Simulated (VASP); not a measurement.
A convergence study with VASP on YN (rock salt): one setting is varied, all else stays as given below, so the limit is that of these other settings. The cell's lengths are 1 % over those of the tabulated start and one atom is moved, so it is off equilibrium.

```yaml
crystal:
  lattice:
    - [0.00000, 2.46440, 2.46440]
    - [2.46440, 0.00000, 2.46440]
    - [2.46440, 2.46440, 0.00000]
  atoms:
    - { symbol: Y, position: [0.00000, 0.00000, 0.00000] }
    - { symbol: N, position: [0.48770, 0.51229, 0.51230] }
```

Level of theory: PBE GGA, VASP's PBE PAW potentials (set 64) (plane waves; VASP). The tightest run used: 1000 eV cut-off, 10×10×10 Γ-centred mesh, Gaussian smearing of 0.050 eV, potentials Y_sv N.

Gaps are read on the run's mesh, which can miss a band edge.

**Question.** The settings run are ENCUT = 250; ENCUT = 300; ENCUT = 350; ENCUT = 400; ENCUT = 450; ENCUT = 500; ENCUT = 550; ENCUT = 600; ENCUT = 650; ENCUT = 700; ENCUT = 750; ENCUT = 800; ENCUT = 850; ENCUT = 1000. From which on does the stress (every component) stay within 0.5 GPa of the tightest run?

**Answer.** From ENCUT = 500 on: it is off by 0.11 there and by no more than 0.5 in any finer run, while ENCUT = 450 is off by 0.64.
```json
[
 {"setting": "ENCUT = 250", "E (eV/atom)": "-9.1570", "pressure (GPa)": "-29.89", "largest force (eV/Å)": "0.049", "gap on the mesh (eV)": "0.289", "plane waves": "283", "difference judged (GPa)": "27.78"},
 {"setting": "ENCUT = 300", "E (eV/atom)": "-9.1119", "pressure (GPa)": "-16.34", "largest force (eV/Å)": "0.072", "gap on the mesh (eV)": "0.231", "plane waves": "364", "difference judged (GPa)": "14.24"},
 {"setting": "ENCUT = 350", "E (eV/atom)": "-9.1116", "pressure (GPa)": "-8.41", "largest force (eV/Å)": "0.090", "gap on the mesh (eV)": "0.261", "plane waves": "459", "difference judged (GPa)": "6.31"},
 {"setting": "ENCUT = 400", "E (eV/atom)": "-9.1145", "pressure (GPa)": "-4.48", "largest force (eV/Å)": "0.087", "gap on the mesh (eV)": "0.259", "plane waves": "552", "difference judged (GPa)": "2.36"},
 {"setting": "ENCUT = 450", "E (eV/atom)": "-9.1132", "pressure (GPa)": "-2.76", "largest force (eV/Å)": "0.086", "gap on the mesh (eV)": "0.257", "plane waves": "662", "difference judged (GPa)": "0.64"},
 {"setting": "ENCUT = 500", "E (eV/atom)": "-9.1119", "pressure (GPa)": "-2.23", "largest force (eV/Å)": "0.085", "gap on the mesh (eV)": "0.257", "plane waves": "778", "difference judged (GPa)": "0.11"},
 {"setting": "ENCUT = 550", "E (eV/atom)": "-9.1118", "pressure (GPa)": "-2.21", "largest force (eV/Å)": "0.085", "gap on the mesh (eV)": "0.257", "plane waves": "895", "difference judged (GPa)": "0.09"},
 {"setting": "ENCUT = 600", "E (eV/atom)": "-9.1125", "pressure (GPa)": "-2.29", "largest force (eV/Å)": "0.085", "gap on the mesh (eV)": "0.257", "plane waves": "1010", "difference judged (GPa)": "0.16"},
 {"setting": "ENCUT = 650", "E (eV/atom)": "-9.1134", "pressure (GPa)": "-2.32", "largest force (eV/Å)": "0.085", "gap on the mesh (eV)": "0.257", "plane waves": "1158", "difference judged (GPa)": "0.20"},
 {"setting": "ENCUT = 700", "E (eV/atom)": "-9.1142", "pressure (GPa)": "-2.30", "largest force (eV/Å)": "0.085", "gap on the mesh (eV)": "0.257", "plane waves": "1295", "difference judged (GPa)": "0.17"},
 {"setting": "ENCUT = 750", "E (eV/atom)": "-9.1146", "pressure (GPa)": "-2.25", "largest force (eV/Å)": "0.085", "gap on the mesh (eV)": "0.258", "plane waves": "1411", "difference judged (GPa)": "0.13"},
 {"setting": "ENCUT = 800", "E (eV/atom)": "-9.1149", "pressure (GPa)": "-2.20", "largest force (eV/Å)": "0.086", "gap on the mesh (eV)": "0.257", "plane waves": "1572", "difference judged (GPa)": "0.08"},
 {"setting": "ENCUT = 850", "E (eV/atom)": "-9.1150", "pressure (GPa)": "-2.16", "largest force (eV/Å)": "0.086", "gap on the mesh (eV)": "0.258", "plane waves": "1705", "difference judged (GPa)": "0.04"},
 {"setting": "ENCUT = 1000", "E (eV/atom)": "-9.1151", "pressure (GPa)": "-2.13", "largest force (eV/Å)": "0.086", "gap on the mesh (eV)": "0.258", "plane waves": "2172", "difference judged (GPa)": "0.00"}
]
```

Left out are rungs that failed or repeat a setting and relaxations that didn't move; long series are thinned to 24 rows.

The compound is YN in the rock salt structure. The cell was not relaxed at this level, it is distorted from the ideal structure.
